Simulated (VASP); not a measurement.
Consider the following.

```
CELL_PARAMETERS angstrom
     -2.58560     2.58560     1.40373
      2.58560    -2.58560     1.40373
      2.58560     2.58560    -1.40373
ATOMIC_POSITIONS crystal
  Sn 0.25000 0.75000 0.50000
  Sn 0.00000 0.00000 0.00000
```

Level of theory: LDA (Ceperley-Alder, Perdew-Zunger), VASP's LDA PAW potentials (set 64) (plane waves; VASP). Settings: 500 eV cut-off, 15×15×15 Γ-centred mesh, first-order Methfessel-Paxton smearing of 0.10 eV, potentials Sn_d.

**Question.** The ions, cell shape and volume at an external pressure of 45.0 GPa are relaxed. Predict the relaxed structure.

**Answer.** 
```
CELL_PARAMETERS angstrom
     -2.58759     2.58759     1.40009
      2.58759    -2.58759     1.40009
      2.58759     2.58759    -1.40009
ATOMIC_POSITIONS crystal
  Sn 0.25000 0.75000 0.50000
  Sn 0.00000 0.00000 0.00000
```
Space group I4_1/amd (141), at a tolerance of 0.03 Å.

The compound is Sn in the beta structure. This run relaxes it under an external pressure of 45 GPa, where real tin has left this structure for denser ones. The starting cell was already close to the target pressure, and the run stopped at 45.14 GPa, so volume changes of about 0.1 % are within its stopping tolerance. Symmetry was kept, so distortions that lower it aren't found.
